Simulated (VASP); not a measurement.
# CdOs with AM05: from relaxation to properties, part 2 of 4

Aim: relax CdOs, then compute properties on the relaxed cell. The cell is invented: it takes the structure of COD entry 1524979, CdPd (space group 123 there), with some of its atoms replaced by other elements, volume scaled by an estimate. It may not be a known or stable phase.

VASP 6.6.1, plane waves and PAW; the level of theory is named at each step.

Still holding for the runs below: The k-mesh is coarse for a metal.

So far. Step 2 (Relaxing cell and atoms (AM05)): It ends with forces that vanish by symmetry and a pressure of -0.05 GPa. The relaxed cell has a = 2.731, c = 4.360 Å (conventional setting).

## 3. Second relaxation

Level of this step: AM05; plane waves and PAW (Os, Cd); invented cell (VASP).

A relaxation keeps the plane waves of the cell it began with, so it is repeated from the new cell, on a basis made for it. The mesh changes with the cell too.

File INCAR:

```
SYSTEM = CdOs
PREC = Accurate
ENCUT = 400
EDIFF = 1E-06
NELM = 100
ISMEAR = 1
SIGMA = 0.2
LREAL = .FALSE.
ALGO = Normal
GGA = AM
LORBIT = 11
LWAVE = .FALSE.
LCHARG = .FALSE.
IBRION = 2
NSW = 60
ISIF = 3
EDIFFG = -0.01
```

File POSCAR:

```
CdOs
1.0
    2.7305859305      0.0000000000      0.0000000000
    0.0000000000      2.7305859305      0.0000000000
    0.0000000000      0.0000000000      4.3601446286
Os Cd
1 1
Direct
    0.5000000000      0.5000000000      0.5000000000
    0.0000000000      0.0000000000      0.0000000000
```

File KPOINTS:

```
Automatic mesh
0
Gamma
10 10 6
0 0 0
```

PAW data sets: Os and Cd (PBE family, release 64).

Command:

```
$ mpirun -np 1 vasp_std
```

The program printed:

```text
[banner, memory and clock lines left out]
running    1 mpi-ranks, on    1 nodes
 distrk:  each k-point on    1 cores,    1 groups
 distr:  one band on    1 cores,    1 groups

 POSCAR found type information on POSCAR OsCd
 POSCAR found :  2 types and       2 ions
 [... a notice as in an earlier step ...]

 LDA part: xc-table for (Slater+PW92), standard interpolation
 POSCAR, INCAR and KPOINTS ok, starting setup
 FFT: planning ... GRIDC
 FFT: planning ... GRID_SOFT
 FFT: planning ... GRID
 WAVECAR not read
 entering main loop
       N       E                     dE             d eps       ncg     rms          rms(c)
DAV:   1     0.112731864824E+03    0.11273E+03   -0.93777E+03  2456   0.116E+03
DAV:   2    -0.782012102440E+01   -0.12055E+03   -0.11622E+03  2490   0.352E+02
DAV:   3    -0.118044346836E+02   -0.39843E+01   -0.38549E+01  2904   0.618E+01
DAV:   4    -0.118251132865E+02   -0.20679E-01   -0.20666E-01  2550   0.419E+00
DAV:   5    -0.118252124676E+02   -0.99181E-04   -0.99173E-04  2874   0.271E-01    0.137E+01
DAV:   6    -0.112900989655E+02    0.53511E+00   -0.86967E-01  2742   0.131E+01    0.817E+00
DAV:   7    -0.111732816117E+02    0.11682E+00   -0.33407E-01  2706   0.566E+00    0.217E+00
DAV:   8    -0.111672909443E+02    0.59907E-02   -0.32759E-02  2622   0.245E+00    0.167E-01
DAV:   9    -0.111671754744E+02    0.11547E-03   -0.55805E-04  2604   0.233E-01    0.932E-02
DAV:  10    -0.111671690675E+02    0.64069E-05   -0.71604E-05  2628   0.849E-02    0.428E-02
DAV:  11    -0.111671692133E+02   -0.14576E-06   -0.17376E-05  2532   0.492E-02    0.639E-03
DAV:  12    -0.111671693687E+02   -0.15540E-06   -0.37696E-07  1350   0.601E-03
   1 F= -.11167169E+02 E0= -.11166952E+02  d E =-.111672E+02
 curvature:   0.00 expect dE= 0.000E+00 dE for cont linesearch  0.000E+00
 trial: gam= 0.00000 g(F)=  0.000E+00 g(S)=  0.772E-03 ort = 0.000E+00 (trialstep = 0.100E+01)
 search vector abs. value=  0.772E-03
 bond charge predicted
       N       E                     dE             d eps       ncg     rms          rms(c)
DAV:   1    -0.111733067629E+02   -0.61375E-02   -0.16863E-01  2478   0.505E+00    0.564E-01
DAV:   2    -0.111677665150E+02    0.55402E-02   -0.12412E-02  2568   0.185E+00    0.261E-01
DAV:   3    -0.111671793762E+02    0.58714E-03   -0.14291E-03  2828   0.453E-01    0.144E-01
DAV:   4    -0.111671049008E+02    0.74475E-04   -0.10755E-04  2466   0.107E-01    0.556E-02
DAV:   5    -0.111670945163E+02    0.10385E-04   -0.14341E-05  2586   0.408E-02    0.940E-03
DAV:   6    -0.111670948545E+02   -0.33824E-06   -0.16103E-06  1582   0.168E-02
   2 F= -.11167095E+02 E0= -.11166878E+02  d E =0.745141E-04
[...]
3 F= -.11167346E+02 E0= -.11167128E+02  d E =-.177002E-03
 curvature:  -0.22 expect dE=-0.473E-04 dE for cont linesearch -0.786E-08
 trial: gam= 0.26689 g(F)=  0.297E-66 g(S)=  0.211E-03 ort = 0.521E-05 (trialstep = 0.892E+00)
 search vector abs. value=  0.269E-03
 bond charge predicted
       N       E                     dE             d eps       ncg     rms          rms(c)
DAV:   1    -0.111681503911E+02   -0.80396E-03   -0.37350E-02  2418   0.193E+00    0.163E-01
DAV:   2    -0.111675966902E+02    0.55370E-03   -0.89234E-04  2700   0.459E-01    0.832E-02
DAV:   3    -0.111674638859E+02    0.13280E-03   -0.14955E-04  2574   0.135E-01    0.410E-02
DAV:   4    -0.111674431375E+02    0.20748E-04   -0.24973E-05  2532   0.508E-02    0.126E-02
DAV:   5    -0.111674422921E+02    0.84530E-06   -0.22174E-06  2240   0.163E-02
   4 F= -.11167442E+02 E0= -.11167226E+02  d E =-.959212E-04
 trial-energy change:   -0.000096  1 .order   -0.000098   -0.000190   -0.000006
 step:   0.9218(harm=  0.9218)  dis= 0.00000  next Energy=   -11.167444 (dE=-0.981E-04)
 reached required accuracy - stopping structural energy minimisation
```

The job ended after 43 s (1 MPI rank of Intel Xeon Platinum 8488C (Sapphire Rapids), shared host; peak memory 0.15 GiB).

Parts of OUTCAR (step 3):

```text
  LATTYP: Found a simple tetragonal cell.
 ALAT       =     2.7305859305
 C/A-ratio  =     1.5967798632

The static configuration has the point symmetry D_4h.

 Found     84 irreducible k-points:

   k-points           NKPTS =     84   k-points in BZ     NKDIM =     84   number of bands    NBANDS=     14

   dimension x,y,z NGX =    18 NGY =   18 NGZ =   28
   dimension x,y,z NGXF=    36 NGYF=   36 NGZF=   56

   ENCUT  =  400.0 eV  29.40 Ry    5.42 a.u.   4.45  4.45  7.11*2*pi/ulx,y,z

   NELECT =      20.0000    total number of electrons

 E-fermi :   5.7634

 k-point     1 :       0.0000    0.0000    0.0000
  band No.  band energies     occupation
    ...
      5      -2.6846      2.00000
      6      -2.2654      2.00000
      7       1.5043      2.00000
      8       1.7396      2.00000
      9       4.8568      2.00000
     10       6.1968     -0.00898
     11       6.1968     -0.00898
     12       7.5185     -0.00000
     13      11.0924      0.00000
     14      17.1182      0.00000

 k-point     2 :       0.1000    0.0000    0.0000
  band No.  band energies     occupation
    ...
      5      -2.6664      2.00000
      6      -2.3388      2.00000
      7       1.6260      2.00000
      8       1.9751      2.00000
      9       4.1280      2.00000
     10       6.2072     -0.00739
     11       7.0627     -0.00000
     12       7.2177     -0.00000
     13      11.0170      0.00000
     14      15.6531      0.00000

  Total        0.0051949      0.0051949      0.0053927      0.0000000      0.0000000      0.0000000
  in kB        0.2563824      0.2563824      0.2661419      0.0000000      0.0000000      0.0000000
  external PRESSURE =       0.2596356 kB  Pullay stress =       0.0000000 kB

  energy-cutoff  :      400.00
  volume of cell :       32.46
      direct lattice vectors                 reciprocal lattice vectors
     2.725346213  0.000000000  0.000000000     0.366925859  0.000000000  0.000000000
     0.000000000  2.725346213 -0.000000000     0.000000000  0.366925859  0.000000000
     0.000000000 -0.000000000  4.370784948     0.000000000  0.000000000  0.228791856

 POSITION                                       TOTAL-FORCE (eV/Angst)
 -----------------------------------------------------------------------------------
      1.36267      1.36267      2.18539         0.000000      0.000000      0.000000
      0.00000      2.72535     -0.00000         0.000000     -0.000000      0.000000
 -----------------------------------------------------------------------------------
    total drift:                                0.000000     -0.000000     -0.000000

  FREE ENERGIE OF THE ION-ELECTRON SYSTEM (eV)
  ---------------------------------------------------
  free  energy   TOTEN  =       -11.1674422921 eV

  energy  without entropy=      -11.1667931013  energy(sigma->0) =      -11.16722590

 total charge
# of ion       s       p       d       tot
------------------------------------------
    1        0.602   0.489   5.975   7.066
    2        0.502   0.472   9.511  10.485
--------------------------------------------------
tot          1.104   0.961  15.486  17.552

[... 2 parts as in an earlier step ...]

[... 7 further parts left out ...]
```

The steps of the relaxation:

| step | energy less that of the first step (eV) | largest force (eV/Å) | pressure (GPa) | volume (Å³) |
| --- | --- | --- | --- | --- |
| 1 | 0.0000 | 0.0000 | -0.37 | 32.51 |
| 2 | 0.0001 | 0.0000 | 0.87 | 32.33 |
| 3 | -0.0002 | 0.0000 | 0.18 | 32.43 |
| 4 | -0.0003 | 0.0000 | 0.03 | 32.46 |

```csv
"conventional cell, symmetrised",before,after,change
a (Å),2.731,2.725,-0.2 %
b (Å),2.731,2.725,-0.2 %
c (Å),4.360,4.371,+0.2 %
volume (Å³/atom),16.25,16.23,-0.1 %
```

Final coordinates:

```xyz
2
Lattice="2.7253 0.0000 0.0000 0.0000 2.7253 0.0000 0.0000 0.0000 4.3708" Properties=species:S:1:pos:R:3 pbc="T T T"
Os    1.3627    1.3627    2.1854
Cd    0.0000    0.0000    0.0000
```

This step gave:

```
irreducible k-points            : 84
free energy (TOTEN)             : -11.17 eV
energy at zero smearing         : -11.17 eV
Fermi energy                    : 5.763 eV
pressure                        : 0.02596 GPa
SCF cycles over all ionic steps : 29
```

It ends with forces that vanish by symmetry and a pressure of 0.03 GPa. The volume moved by only 0.14 %, so the volume is settled.

## 4. Single point with fields (AM05)

The relaxed cell gets a fresh self-consistent run, on a basis set for its own volume, to fix the density and to check the remaining stress.

INCAR: that of step 3 with these lines changed.

```diff
@@ -12,6 +12,5 @@
 LWAVE = .FALSE.
-LCHARG = .FALSE.
-IBRION = 2
-NSW = 60
-ISIF = 3
-EDIFFG = -0.01
+LCHARG = .TRUE.
+ISIF = 2
+LELF = .TRUE.
+LVHAR = .TRUE.
```

File POSCAR:

```
CdOs
1.0
    2.7253462133      0.0000000000      0.0000000000
    0.0000000000      2.7253462133      0.0000000000
    0.0000000000      0.0000000000      4.3707849482
Os Cd
1 1
Direct
    0.5000000000      0.5000000000      0.5000000000
    0.0000000000      0.0000000000      0.0000000000
```

KPOINTS is that of step 3.

Command:

```
$ mpirun -np 1 vasp_std
```

The program printed:

```text
[... set-up lines as in an earlier step ...]
 entering main loop
       N       E                     dE             d eps       ncg     rms          rms(c)
DAV:   1     0.115127899905E+03    0.11513E+03   -0.94797E+03  2464   0.116E+03
DAV:   2    -0.775230898895E+01   -0.12288E+03   -0.11862E+03  2544   0.352E+02
DAV:   3    -0.118031511911E+02   -0.40508E+01   -0.39062E+01  2814   0.623E+01
DAV:   4    -0.118273927156E+02   -0.24242E-01   -0.24258E-01  2646   0.443E+00
DAV:   5    -0.118274799009E+02   -0.87185E-04   -0.87180E-04  2844   0.261E-01    0.137E+01
DAV:   6    -0.112910149409E+02    0.53646E+00   -0.86818E-01  2718   0.131E+01    0.822E+00
DAV:   7    -0.111733647610E+02    0.11765E+00   -0.34028E-01  2724   0.566E+00    0.215E+00
DAV:   8    -0.111673434463E+02    0.60213E-02   -0.32821E-02  2658   0.242E+00    0.167E-01
DAV:   9    -0.111672146932E+02    0.12875E-03   -0.57724E-04  2556   0.227E-01    0.989E-02
DAV:  10    -0.111672068544E+02    0.78389E-05   -0.81282E-05  2682   0.948E-02    0.430E-02
DAV:  11    -0.111672067181E+02    0.13629E-06   -0.19509E-05  2526   0.510E-02    0.592E-03
DAV:  12    -0.111672068990E+02   -0.18090E-06   -0.44599E-07  1386   0.666E-03
   1 F= -.11167207E+02 E0= -.11166991E+02  d E =-.648857E-03
```

It took 21 s on 1 MPI rank; peak memory 0.15 GiB.

OUTCAR, selected parts (step 4):

```text
  LATTYP: Found a simple tetragonal cell.
 ALAT       =     2.7253462133
 C/A-ratio  =     1.6037540210

The static configuration has the point symmetry D_4h.

 Found     84 irreducible k-points:

   dimension x,y,z NGX =    18 NGY =   18 NGZ =   30
   dimension x,y,z NGXF=    36 NGYF=   36 NGZF=   60

   ENCUT  =  400.0 eV  29.40 Ry    5.42 a.u.   4.44  4.44  7.13*2*pi/ulx,y,z

   NELECT =      20.0000    total number of electrons

 E-fermi :   5.7633

 k-point     1 :       0.0000    0.0000    0.0000
  band No.  band energies     occupation
    ...
      5      -2.6842      2.00000
      6      -2.2650      2.00000
      7       1.5042      2.00000
      8       1.7396      2.00000
      9       4.8568      2.00000
     10       6.1967     -0.00898
     11       6.1967     -0.00898
     12       7.5183     -0.00000
     13      11.0923      0.00000
     14      17.1182      0.00000

 k-point     2 :       0.1000    0.0000    0.0000
  band No.  band energies     occupation
    ...
      5      -2.6660      2.00000
      6      -2.3384      2.00000
      7       1.6259      2.00000
      8       1.9751      2.00000
      9       4.1279      2.00000
     10       6.2071     -0.00740
     11       7.0626     -0.00000
     12       7.2175     -0.00000
     13      11.0169      0.00000
     14      15.6530      0.00000

  Total       -0.0007749     -0.0007749      0.0012872      0.0000000      0.0000000      0.0000000
  in kB       -0.0382455     -0.0382455      0.0635281      0.0000000      0.0000000      0.0000000
  external PRESSURE =      -0.0043210 kB  Pullay stress =       0.0000000 kB

  energy-cutoff  :      400.00
  volume of cell :       32.46
      direct lattice vectors                 reciprocal lattice vectors
     2.725346213  0.000000000  0.000000000     0.366925859  0.000000000  0.000000000
     0.000000000  2.725346213  0.000000000     0.000000000  0.366925859  0.000000000
     0.000000000  0.000000000  4.370784948     0.000000000  0.000000000  0.228791856

 POSITION                                       TOTAL-FORCE (eV/Angst)
 -----------------------------------------------------------------------------------
      1.36267      1.36267      2.18539         0.000000      0.000000      0.000000
      0.00000      0.00000      0.00000         0.000000      0.000000      0.000000
 -----------------------------------------------------------------------------------
    total drift:                                0.000000     -0.000000     -0.000000

  FREE ENERGIE OF THE ION-ELECTRON SYSTEM (eV)
  ---------------------------------------------------
  free  energy   TOTEN  =       -11.1672068990 eV

  energy  without entropy=      -11.1665580421  energy(sigma->0) =      -11.16699061

[... 5 parts as in an earlier step ...]

[... 5 further parts left out ...]
```

This step gave:

```
SCF cycles : 12
pressure   : -4.32e-4 GPa
```

Valence electrons inside each PAW sphere by angular momentum. Sphere charges, by row:

```csv
atom,s (e),p (e),d (e),tot (e)
Os1,0.602,0.489,5.975,7.066
Cd2,0.502,0.472,9.511,10.48
```

ELF in the ac plane at fractional y = 0.000, with atoms of Cd within 0.2 Å of it. It is the smooth field of the valence electrons, not physical close to the nuclei.

Ten even steps from '_' (0.00) to '@' (0.44):
```
______--**++--==--++**--____
____..==**==========**==..__
::--==**++====++====++**==--
++++**++====++**++====++**++
++++======**######**======++
----==++**##%%%%%%##**++==--
====++**##%%@@@@@@%%##**++==
++++++##%%@@@@@@@@@@%%##++++
++++**##%%@@@@@@@@@@%%##**++
++++**##%%@@@@@@@@@@%%##**++
==++**##%%@@@@@@@@@@%%##**++
++++**##%%@@@@@@@@@@%%##**++
++++**##%%@@@@@@@@@@%%##**++
++++++##%%@@@@@@@@@@%%##++++
====++**##%%@@@@@@%%##**++==
----==++**##%%%%%%##**++==--
++++======**######**======++
++++**++====++**++====++**++
::--==**++====++====++**==--
____..==**==========**==..__
______--**++--==--++**--____
..____::++++==--==++++::____
```
Columns run along a (2.7 Å), rows up along c (4.4 Å). Atoms in or near the plane, at fractional coordinates: Cd at (0.00, 0.00).

Valence density in the ac plane at fractional y = 0.000, with atoms of Cd within 0.2 Å of it. It is the smooth field of the valence electrons, not physical close to the nuclei.

Ten even steps from '_' (0.2 e/Å³) to '@' (9.8 e/Å³):
```
%%##++::..__________..::++##
++++--..______________..--++
--::..__________________..::
....______________________..
____________________________
____________________________
____________________________
____________________________
____________________________
____________________________
____________________________
____________________________
____________________________
____________________________
____________________________
____________________________
____________________________
....______________________..
--::..__________________..::
++++--..______________..--++
%%##++::..__________..::++##
@@%%**--..__________..--**%%
```
Columns run along a (2.7 Å), rows up along c (4.4 Å). Atoms in or near the plane, at fractional coordinates: Cd at (0.00, 0.00).

Electrostatic potential energy in the ac plane at fractional y = 0.000, with atoms of Cd within 0.2 Å of it. With pseudopotentials it is smooth inside the atoms' cores, unlike the true potential.

Ten even steps from '_' (-16 eV) to '@' (3 eV):
```
______....--++**++--....____
______..::==**##**==::..____
......::--++######++--::....
::::::--++##%%%%%%##++--::::
--==++**##%%%%%%%%%%##**++==
######%%%%%%%%@@%%%%%%%%####
%%%%%%%%%%%%%%%%%%%%%%%%%%%%
@@@@@@@@%%%%%%%%%%%%%%@@@@@@
@@@@@@@@%%%%######%%%%@@@@@@
@@@@@@@@%%##########%%@@@@@@
@@@@@@@@%%####**####%%@@@@@@
@@@@@@@@%%##########%%@@@@@@
@@@@@@@@%%%%######%%%%@@@@@@
@@@@@@@@%%%%%%%%%%%%%%@@@@@@
%%%%%%%%%%%%%%%%%%%%%%%%%%%%
######%%%%%%%%@@%%%%%%%%####
--==++**##%%%%%%%%%%##**++==
::::::--++##%%%%%%##++--::::
......::--++######++--::....
______..::==**##**==::..____
______....--++**++--....____
________..--++**++--..______
```
Columns run along a (2.7 Å; values clipped at the 3rd and 97th percentile), rows up along c (4.4 Å). Atoms in or near the plane, at fractional coordinates: Cd at (0.00, 0.00).

In this run the pressure is 0.00 GPa, small enough to go on.

[end of part 2 of 4]

[Lines on the potential files, build, host, timing and source positions are cut from VASP's logs without a mark.]

[Logs are printed without paths, hosts, clocks, repeated set-up lines and the standing remarks that a program may print on its own settings, such as how far it seeks lower states.]

[Hosts, paths, dates, database ids (printed as entryN), source tags and the programs' standing remarks are cut or masked in the printed files.]

[A measured line is paired with the nearest computed mode of its activity, which favours agreement.]

[In band tables of VASP the shares of atoms and orbitals are scaled to a sum of 1 inside the atoms' spheres.]
